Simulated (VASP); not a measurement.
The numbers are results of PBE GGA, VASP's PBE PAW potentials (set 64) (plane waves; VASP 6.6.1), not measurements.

A VASP calculation is set up with these files.

### INCAR
```
SYSTEM = Ge(100) film of 21 layers, H-ended
PREC = Normal
ENCUT = 350
EDIFF = 1E-6
NELM = 100
ALGO = Normal
LREAL = Auto
LASPH = .TRUE.
ISMEAR = 0
SIGMA = 0.05
GGA = PE
LMAXMIX = 4
LWAVE = .FALSE.
LCHARG = .FALSE.
NELMIN = 4
SYMPREC = 1E-4
LVHAR = .TRUE.
LORBIT = 11
```

File POSCAR:
```
Ge(100) film of 21 layers, H-ended
4.0729350
  1.0000000000   0.0000000000   0.0000000000
  0.0000000000   1.0000000000   0.0000000000
  0.0000000000   0.0000000000  10.9802881706
Ge H
21 4
Cart
  1.0000000000   0.0000000000   1.9572837046
  0.5000000000   0.0000000000   2.3024344573
  0.5000000000   0.5000000000   2.6561138875
  0.0000000000   0.5000000000   3.0103590067
  0.0000000000   0.0000000000   3.3665642205
  0.5000000000   0.0000000000   3.7215227312
  0.5000000000   0.5000000000   4.0756295603
  0.0000000000   0.5000000000   4.4289228566
  0.0000000000   0.0000000000   4.7830308408
  0.5000000000   0.0000000000   5.1366162654
  0.5000000000   0.5000000000   5.4901440853
  0.0000000000   0.5000000000   5.8436719051
  0.0000000000   0.0000000000   6.1972573298
  0.5000000000   0.0000000000   6.5513653140
  0.5000000000   0.5000000000   6.9046586102
  0.0000000000   0.5000000000   7.2587654393
  0.0000000000   0.0000000000   7.6137239501
  0.5000000000   0.0000000000   7.9699291639
  0.5000000000   0.5000000000   8.3241742831
  0.0000000000   0.5000000000   8.6778537133
  0.0000000000   0.0000000000   9.0230044659
  0.0000000000   0.3016104015   1.7238591190
  0.0000000000   0.6983895985   1.7238591190
  0.3016104015   0.0000000000   9.2564290516
  0.6983895985   0.0000000000   9.2564290516
```

File KPOINTS:
```
K-points
0
gamma
  8 8 1
```

POTCAR, in this order: Ge H (PBE.64 set). Program: vasp_std. Read from the step before: WAVECAR.

The run wrote:

File OUTCAR:
```
 ion  position               nearest neighbor table
   1  0.000  0.000  0.178-  22 1.55  23 1.55   2 2.47   2 2.47
   2  0.500  0.000  0.210-   1 2.47   1 2.47   3 2.49   3 2.49
   3  0.500  0.500  0.242-   2 2.49   2 2.49   4 2.50   4 2.50
   4  0.000  0.500  0.274-   3 2.50   3 2.50   5 2.50   5 2.50
   5  0.000  0.000  0.307-   6 2.50   6 2.50   4 2.50   4 2.50
   6  0.500  0.000  0.339-   7 2.50   7 2.50   5 2.50   5 2.50
   7  0.500  0.500  0.371-   8 2.49   8 2.49   6 2.50   6 2.50
   8  0.000  0.500  0.403-   7 2.49   7 2.49   9 2.50   9 2.50
   9  0.000  0.000  0.436-  10 2.49  10 2.49   8 2.50   8 2.50
  10  0.500  0.000  0.468-  11 2.49  11 2.49   9 2.49   9 2.49
  11  0.500  0.500  0.500-  10 2.49  12 2.49  10 2.49  12 2.49
  12  0.000  0.500  0.532-  11 2.49  11 2.49  13 2.49  13 2.49
  13  0.000  0.000  0.564-  12 2.49  12 2.49  14 2.50  14 2.50
  14  0.500  0.000  0.597-  15 2.49  15 2.49  13 2.50  13 2.50
  15  0.500  0.500  0.629-  14 2.49  14 2.49  16 2.50  16 2.50
  16  0.000  0.500  0.661-  15 2.50  15 2.50  17 2.50  17 2.50
  17  0.000  0.000  0.693-  16 2.50  16 2.50  18 2.50  18 2.50
  18  0.500  0.000  0.726-  19 2.50  19 2.50  17 2.50  17 2.50
  19  0.500  0.500  0.758-  20 2.49  20 2.49  18 2.50  18 2.50
  20  0.000  0.500  0.790-  21 2.47  21 2.47  19 2.49  19 2.49
  21  0.000  0.000  0.822-  24 1.55  25 1.55  20 2.47  20 2.47
  22  0.000  0.302  0.157-   1 1.55
  23  0.000  0.698  0.157-   1 1.55
  24  0.302  0.000  0.843-  21 1.55
  25  0.698  0.000  0.843-  21 1.55
  LATTYP: Found a simple tetragonal cell.
 ALAT       =     4.0729350000
 C/A-ratio  =    10.9802881706
 Subroutine PRICEL returns:
 Original cell was already a primitive cell.
 Subroutine GETGRP returns: Found  8 space group operations
The static configuration has the point symmetry D_2d.
The dynamic configuration has the point symmetry D_2d.
 Subroutine INISYM returns: Found  8 space group operations
 Subroutine IBZKPT returns following result:
 Found     15 irreducible k-points:

 Following reciprocal coordinates:
            Coordinates               Weight
...
```

**OSZICAR**
```
       N       E                     dE             d eps       ncg     rms          rms(c)
DAV:   1    -0.106581817837E+03   -0.10658E+03   -0.10105E-04  2328   0.758E-02    0.770E-03
DAV:   2    -0.106581801119E+03    0.16718E-04   -0.22685E-04  2332   0.114E-01    0.608E-03
DAV:   3    -0.106581791187E+03    0.99321E-05   -0.30732E-05  1889   0.423E-02    0.104E-03
DAV:   4    -0.106581791263E+03   -0.76232E-07   -0.20758E-06  1595   0.514E-03
   1 F= -.10658179E+03 E0= -.10658120E+03  d E =-.117335E-02
```

**OUTCAR**
```
------------------------ aborting loop because EDIFF is reached ----------------------------------------
  FORCE on cell =-STRESS in cart. coord.  units (eV):
  Direction    XX          YY          ZZ          XY          YZ          ZX
  --------------------------------------------------------------------------------------
  Total        3.3217425      3.3217425      0.3342177      0.0000000      0.0000000      0.0000000
  in kB        7.1736531      7.1736531      0.7217784      0.0000000      0.0000000      0.0000000
  external PRESSURE =       5.0230282 kB  Pullay stress =       0.0000000 kB
  volume of cell :      741.88
      direct lattice vectors                 reciprocal lattice vectors
     4.072935000  0.000000000  0.000000000     0.245523192  0.000000000  0.000000000
     0.000000000  4.072935000  0.000000000     0.000000000  0.245523192  0.000000000
     0.000000000  0.000000000 44.722000000     0.000000000  0.000000000  0.022360360
 POSITION                                       TOTAL-FORCE (eV/Angst)
 -----------------------------------------------------------------------------------
      0.00000      0.00000      7.97189         0.000000      0.000000     -0.018465
      2.03647      0.00000      9.37767         0.000000      0.000000      0.004181
      2.03647      2.03647     10.81818         0.000000      0.000000     -0.004786
      0.00000      2.03647     12.26100         0.000000      0.000000      0.020179
      0.00000      0.00000     13.71180         0.000000      0.000000     -0.024188
      2.03647      0.00000     15.15752         0.000000      0.000000     -0.023510
      2.03647      2.03647     16.59977         0.000000      0.000000     -0.014982
      0.00000      2.03647     18.03871         0.000000     -0.000000     -0.006168
      0.00000      0.00000     19.48097        -0.000000      0.000000     -0.004316
      2.03647      0.00000     20.92110        -0.000000     -0.000000      0.005302
      2.03647      2.03647     22.36100         0.000000     -0.000000      0.000000
      0.00000      2.03647     23.80090         0.000000      0.000000     -0.005302
      0.00000      0.00000     25.24103         0.000000      0.000000      0.004316
      2.03647      0.00000     26.68329         0.000000     -0.000000      0.006168
      2.03647      2.03647     28.12223         0.000000      0.000000      0.014982
      0.00000      2.03647     29.56448         0.000000      0.000000      0.023510
      0.00000      0.00000     31.01020         0.000000      0.000000      0.024188
      2.03647      0.00000     32.46100         0.000000      0.000000     -0.020179
      2.03647      2.03647     33.90382         0.000000      0.000000      0.004786
      0.00000      2.03647     35.34433         0.000000     -0.000000     -0.004181
      0.00000      0.00000     36.75011         0.000000      0.000000      0.018465
      0.00000      1.22844      7.02117        -0.000000     -0.013409      0.007517
      0.00000      2.84450      7.02117        -0.000000      0.013409      0.007517
      1.22844      0.00000     37.70083        -0.013409      0.000000     -0.007517
      2.84450      0.00000     37.70083         0.013409     -0.000000     -0.007517
 -----------------------------------------------------------------------------------
    total drift:                                0.000000     -0.000000      0.000000
  FREE ENERGIE OF THE ION-ELECTRON SYSTEM (eV)
  ---------------------------------------------------
  free  energy   TOTEN  =      -106.5817912632 eV

  energy  without entropy=     -106.5806179174  energy(sigma->0) =     -106.58120459

 total charge

# of ion       s       p       d       tot
------------------------------------------
    1        1.103   1.365   0.081   2.549
    2        1.123   1.236   0.054   2.412
    3        1.130   1.211   0.055   2.396
    4        1.133   1.207   0.054   2.393
    5        1.134   1.204   0.054   2.393
    6        1.135   1.206   0.054   2.396
    7        1.135   1.208   0.055   2.398
    8        1.135   1.208   0.055   2.398
    9        1.135   1.208   0.055   2.398
   10        1.135   1.209   0.055   2.398
   11        1.135   1.209   0.055   2.399
   12        1.135   1.209   0.055   2.398
   13        1.135   1.208   0.055   2.398
   14        1.135   1.208   0.055   2.398
   15        1.135   1.208   0.055   2.398
   16        1.135   1.206   0.054   2.396
   17        1.134   1.204   0.054   2.393
   18        1.133   1.207   0.054   2.393
   19        1.130   1.211   0.055   2.396
   20        1.123   1.236   0.054   2.412
   21        1.103   1.365   0.081   2.549
   22        0.539   0.013   0.000   0.552
   23        0.539   0.013   0.000   0.552
   24        0.539   0.013   0.000   0.552
   25        0.539   0.013   0.000   0.552
--------------------------------------------------
tot         25.884  25.788   1.195  52.866
```
(Selected blocks of OUTCAR.)

The cell is a thin slab with vacuum, built from Ge (diamond).
